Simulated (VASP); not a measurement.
# CaBrCl in VASP: further runs, part 2 of 2

VASP 6.6.1.

**5. Relaxation of the atoms, PBE+D3(BJ) (biaxial strain -0.040, atoms relaxed)**

INCAR

```
PREC = Accurate
ENCUT = 520
EDIFF = 1E-7
ISMEAR = 0
SIGMA = 0.02
LREAL = False
LASPH = True
NELM = 100
ALGO = Normal
ISIF = 2
LWAVE = False
LCHARG = False
LDIPOL = True
IDIPOL = 3
DIPOL = 0.5 0.5 0.500
GGA = PE
IVDW = 12
IBRION = 2
NSW = 60
EDIFFG = -0.01
```

KPOINTS

```
regular mesh
0
Gamma
  6 6 1
```

POSCAR

```
CaBrCl
1.0
    3.9730127521      0.0000000000      0.0000000000
   -1.9865063760      3.4407299729      0.0000000000
    0.0000000000      0.0000000000     32.0000000000
Ca Cl Br
1 1 1
Direct
    0.0000000000      0.0000000000      0.5025777488
    0.3333333333      0.6666666667      0.5456114412
    0.6666666667      0.3333333333      0.4518108100
```

Potentials or basis: VASP PAW PBE potentials, release 64 (Ca_sv, Cl, Br).

Run with:

```console
> cat potpaw_PBE.64/Ca_sv/POTCAR potpaw_PBE.64/Cl/POTCAR potpaw_PBE.64/Br/POTCAR > POTCAR
> mpirun -np 1 vasp_std > vasp.out
```

OUTCAR:

```text
PREC = Accurate
   ENCUT = 520
   EDIFF = 1E-7
   ISMEAR = 0
   LREAL = False
   LASPH = True
   NELM = 100
   ISIF = 2
   GGA = PE
   IVDW = 12
   IBRION = 2
   NSW = 60
   EDIFFG = -0.01
 IVDW          = 12

 ion  position               nearest neighbor table
   1  0.000  0.000  0.503-   2 2.68   2 2.68   2 2.68   3 2.81   3 2.81   3 2.81
   2  0.333  0.667  0.546-   1 2.68   1 2.68   1 2.68
   3  0.667  0.333  0.452-   1 2.81   1 2.81   1 2.81

  LATTYP: Found a hexagonal cell.
 ALAT       =     3.9730127521
 C/A-ratio  =     8.0543411252

  Lattice vectors:

 A1 = (   3.9730127521,   0.0000000000,   0.0000000000)
 A2 = (  -1.9865063760,   3.4407299729,   0.0000000000)
 A3 = (   0.0000000000,   0.0000000000,  32.0000000000)

Analysis of symmetry for initial positions (statically):
=====================================================================
 Subroutine PRICEL returns:
 Original cell was already a primitive cell.

 Routine SETGRP: Setting up the symmetry group for a
 hexagonal supercell.

 Subroutine GETGRP returns: Found  6 space group operations
 (whereof  6 operations were pure point group operations)
 out of a pool of 24 trial point group operations.

The static configuration has the point symmetry C_3v.

Analysis of symmetry for dynamics (positions and initial velocities):
=====================================================================
 Subroutine PRICEL returns:
 Original cell was already a primitive cell.

 Routine SETGRP: Setting up the symmetry group for a
 hexagonal supercell.

 Subroutine GETGRP returns: Found  6 space group operations
 (whereof  6 operations were pure point group operations)
 out of a pool of 24 trial point group operations.

The dynamic configuration has the point symmetry C_3v.

 Subroutine INISYM returns: Found  6 space group operations
 (whereof  6 operations are pure point group operations),
 and found     1 'primitive' translations
[... 101 lines left out ...]
  Fermi-wavevector in a.u.,A,eV,Ry     =   0.622069  1.175540  5.265041  0.386970
  Thomas-Fermi vector in A             =   1.681795
   LORBIT       =      0    0 simple, 1 ext, 2 COOP (PROOUT), +10 PAW based schemes
   GGA     = PE    functional components
   LHFCALC =     F    Hartree Fock is set to
   AEXX    =    0.0000 exact exchange contribution
   IVDW    =    12    specifies the selected vdW correction
   LEPSILON=     F    determine dielectric tensor
   LRPA    =     F    only Hartree local field effects (RPA)
 conjugate gradient relaxation of ions
 non-spin polarized calculation
 Gauss-broadening in eV      SIGMA  =   0.02
  energy-cutoff  :      520.00
  volume of cell :      437.44
 maximum number of plane-waves:     11885
 NGX is ok and might be reduce to    30
   NGX = 15   NGY = 15   NGZ =119

 dipolmoment           0.000000      0.000000      0.000725 electrons x Angstroem

--------------------------------------- Ionic step        1  -------------------------------------------

 number of electron      24.0000000 magnetization

 Free energy of the ion-electron system (eV)
  ---------------------------------------------------
  ext. energy  EPLUGINS =         0.00000000
  ---------------------------------------------------
  free energy    TOTEN  =       -11.93917839 eV

  energy without entropy =      -11.93917839  energy(sigma->0) =      -11.93917839

------------------------ aborting loop because EDIFF is reached ----------------------------------------

 Edisp (eV)   -0.53236

 E8    (eV) :    -0.2405
[... 196 lines left out ...]
--------------------------------------- Ionic step        6  -------------------------------------------

 number of electron      24.0000002 magnetization

 dipolmoment           0.000000      0.000000     -0.013751 electrons x Angstroem

 Free energy of the ion-electron system (eV)
  ---------------------------------------------------
  ext. energy  EPLUGINS =         0.00000000
  ---------------------------------------------------
  free energy    TOTEN  =       -11.98548088 eV

  energy without entropy =      -11.98548088  energy(sigma->0) =      -11.98548088

 E-fermi :  -5.8601     XC(G=0):  -1.8974

 val. band max:       -6.0428115211   @ k =   0.0000   0.0000   0.0000
 cond. band min:      -1.2909455502   @ k =   0.5000   0.0000   0.0000
 fundamental gap:      4.7518659709
 Fermi energy:        -5.8601048368

 k-point     1 :       0.0000    0.0000    0.0000
  band No.  band energies     occupation
      1     -44.6137      2.00000
      2     -25.6998      2.00000
      3     -25.6110      2.00000
      4     -25.6110      2.00000
      5     -19.4494      2.00000
      6     -18.7566      2.00000
[... 112 lines left out ...]
      5     -19.2012      2.00000
      6     -18.5486      2.00000
[... 8 lines left out ...]
     15       0.2299      0.00000
     16       1.4165      0.00000

------------------------ aborting loop because EDIFF is reached ----------------------------------------

 vacuum level on the upper side and lower side of the slab       (xc-potential included)        -0.096         0.082

 Edisp (eV)   -0.52228

 E8    (eV) :    -0.2359

  FORCE on cell =-STRESS in cart. coord.  units (eV):
  Direction    XX          YY          ZZ          XY          YZ          ZX
  --------------------------------------------------------------------------------------
  -------------------------------------------------------------------------------------
  Total       1.20498     1.20498    -0.03882     0.00000     0.00000     0.00000
  in kB       4.41338     4.41338    -0.14219     0.00000     0.00000     0.00000
  external pressure =        2.89 kB  Pullay stress =        0.00 kB
[... 18 lines left out ...]
  FREE ENERGIE OF THE ION-ELECTRON SYSTEM (eV)
  ---------------------------------------------------
  free  energy   TOTEN  =       -12.5077612304 eV

  energy  without entropy=      -12.5077612304  energy(sigma->0) =      -12.50776123

 reached required accuracy - stopping structural energy minimisation

 vacuum level on the upper side and lower side of the slab         1.365         1.546
```

OSZICAR:

```text
N       E                     dE             d eps       ncg     rms          rms(c)
DAV:   1     0.180000081814E+03    0.18000E+03   -0.95965E+03   296   0.104E+03
DAV:   2     0.150628646072E+02   -0.16494E+03   -0.16072E+03   320   0.218E+02
DAV:   3    -0.106463256486E+02   -0.25709E+02   -0.25670E+02   288   0.826E+01
[... 88 lines left out ...]
DAV:   2    -0.119854814340E+02   -0.11068E-04   -0.15530E-04   312   0.106E-01    0.933E-03
DAV:   3    -0.119854808691E+02    0.56493E-06   -0.34954E-06   336   0.136E-02    0.721E-03
DAV:   4    -0.119854806628E+02    0.20627E-06   -0.15731E-06   320   0.733E-03    0.216E-03
DAV:   5    -0.119854807830E+02   -0.12019E-06   -0.32283E-07   328   0.353E-03    0.952E-04
DAV:   6    -0.119854808782E+02   -0.95180E-07   -0.28548E-08   248   0.114E-03
   6 F= -.12507761E+02 E0= -.12507761E+02  d E =-.153924E-04
```

CONTCAR:

```text
CaBrCl
   1.00000000000000
     3.9730127520999998    0.0000000000000000    0.0000000000000000
    -1.9865063759999999    3.4407299728999998    0.0000000000000000
     0.0000000000000000    0.0000000000000000   32.0000000000000000
  Ca              Cl              Br
     1     1     1
Direct
     0.0000000000000000    1.0000000000000000    0.5024857657172311
     0.3333333332999970    0.6666666667000030    0.5483074536003978
     0.6666666667000030    0.3333333332999970    0.4492067806823710

  0.00000000E+00  0.00000000E+00  0.00000000E+00
  0.00000000E+00  0.00000000E+00  0.00000000E+00
  0.00000000E+00  0.00000000E+00  0.00000000E+00
```

Run time: 14 min. Hardware: 1 thread of AMD EPYC 7R43 (Zen 3), shared host; peak memory 0.52 GiB.

Results:

| Item | Value |
| --- | --- |
| Free energy | -12.5078 eV |
| Energy gained by relaxing | 12.1 meV/atom |
| Ionic steps | 6 |
| Largest force after relaxing | 0.005 eV/Å |
| Band gap on the k mesh | 4.75 eV, indirect (least direct gap 5.21 eV) |
| Dispersion energy per atom | -0.174 eV |

Forces in eV/Å, atoms in the order of the input:
```
Ca   0.000  0.000  0.001
Cl   0.000  0.000 -0.005
Br   0.000  0.000  0.004
```

The path:
```csv
step,energy change (eV),largest force (eV/Å),pressure (GPa)
1,0.0000,0.4436,0.67
2,-0.0161,0.3303,0.57
3,-0.0362,0.0180,0.30
4,-0.0362,0.0112,0.29
5,-0.0362,0.0137,0.29
6,-0.0362,0.0054,0.29
```

Final structure:
```xyz
3
Lattice="3.9730 0.0000 0.0000 -1.9865 3.4407 0.0000 0.0000 0.0000 32.0000" Properties=species:S:1:pos:R:3 pbc="T T T"
Ca   -1.9865    3.4407   16.0795
Cl    0.0000    2.2938   17.5458
Br    1.9865    1.1469   14.3746
```

Levels at points of the mesh, in eV from the valence-band top:
```tsv
k point	band 9	band 10	band 11	band 12	band 13	band 14	band 15	band 16
(0.00, 0.00, 0.00)	-1.36	-0.69	0.00	0.00	5.58	5.81	5.81	5.89
(0.50, 0.00, 0.00)	-1.46	-1.30	-0.78	-0.46	4.75	7.04	7.14	7.41
```

**6. Single point, PBE+D3(BJ) (biaxial strain +0.040, atoms relaxed)**

INCAR

```
SYSTEM = CaBrCl
PREC     = Accurate       ! precision mode
ENCUT    = 520            ! plane-wave cutoff, eV
EDIFF    = 1E-6           ! SCF threshold, eV
ISMEAR   = 0              ! smearing method
SIGMA    = 0.02           ! smearing width, eV
LREAL    = .False.        ! projectors in reciprocal space
LASPH    = .True.         ! aspherical terms in the spheres
NELM     = 100            ! most SCF steps
ALGO     = Fast           ! electronic algorithm
ISIF     = 2              ! what is computed and relaxed
LWAVE    = .False.        ! write WAVECAR
LCHARG   = .False.        ! write CHGCAR
LDIPOL   = .True.       
IDIPOL   = 3            
DIPOL    = 0.5 0.5 0.500
GGA      = PE             ! functional
IVDW     = 12             ! dispersion correction
NBANDS   = 19             ! bands
```

KPOINTS

```
regular mesh
0
Gamma
  6 6 1
  0 0 0
```

POSCAR

```
CaBrCl
1.0
    4.3040971481      0.0000000000      0.0000000000
   -2.1520485740      3.7274574706      0.0000000000
    0.0000000000      0.0000000000     32.0000000000
Ca Cl Br
1 1 1
Direct
    0.0000000000      0.0000000000      0.5026236318
    0.3333333333      0.6666666667      0.5430661480
    0.6666666667      0.3333333333      0.4543102202
```

Potentials or basis: VASP PAW PBE potentials, release 64 (Ca_sv, Cl, Br).

Run with:

```console
> cat potpaw_PBE.64/Ca_sv/POTCAR potpaw_PBE.64/Cl/POTCAR potpaw_PBE.64/Br/POTCAR > POTCAR
> mpirun -np 1 vasp_std > vasp.out
```

It took 5.6 min on 1 thread of AMD EPYC 7R43 (Zen 3), shared host; peak memory 0.54 GiB.

It converged, with:

```yaml
Free_energy: -12.5215 eV
Largest_force: 0.015 eV/Å
Band_gap_on_the_k_mesh: 5.37 eV, indirect (least direct gap 5.39 eV)
Dispersion_energy_per_atom: -0.151 eV
```

Forces in eV/Å, atoms in the order of the input:
```
Ca   0.000  0.000 -0.005
Cl   0.000  0.000  0.015
Br   0.000  0.000 -0.010
```

Levels at points of the mesh, in eV from the valence-band top:
| k point | band 9 | band 10 | band 11 | band 12 | band 13 | band 14 | band 15 | band 16 |
| --- | --- | --- | --- | --- | --- | --- | --- | --- |
| (0.00, 0.00, 0.00) | -1.25 | -0.13 | 0.00 | 0.00 | 5.39 | 5.89 | 5.89 | 6.52 |
| (0.50, 0.00, 0.00) | -1.20 | -0.61 | -0.36 | -0.24 | 5.37 | 6.49 | 6.81 | 7.35 |

**7. The runs side by side**

| task | cell | gap on the mesh (eV) | largest force (eV/Å) |
| --- | --- | --- | --- |
| single point | as given | 5.13 | 0.02 |
| single point | biaxial strain -0.040, atoms relaxed | 4.77 | 0.02 |
| relaxation of the atoms | atoms relaxed from: biaxial strain -0.040, atoms relaxed | 4.75 | 0.01 |
| single point | biaxial strain +0.040, atoms relaxed | 5.37 | 0.01 |

Alike in all rows: level PBE+D3(BJ); potentials or basis VASP PAW PBE potentials, release 64 (Ca_sv, Cl, Br); no spin polarisation; k mesh 6 × 6 × 1; cutoff (eV) 520; smearing gaussian 0.02 eV.

Absolute energies hang on the potentials; compare differences alone.
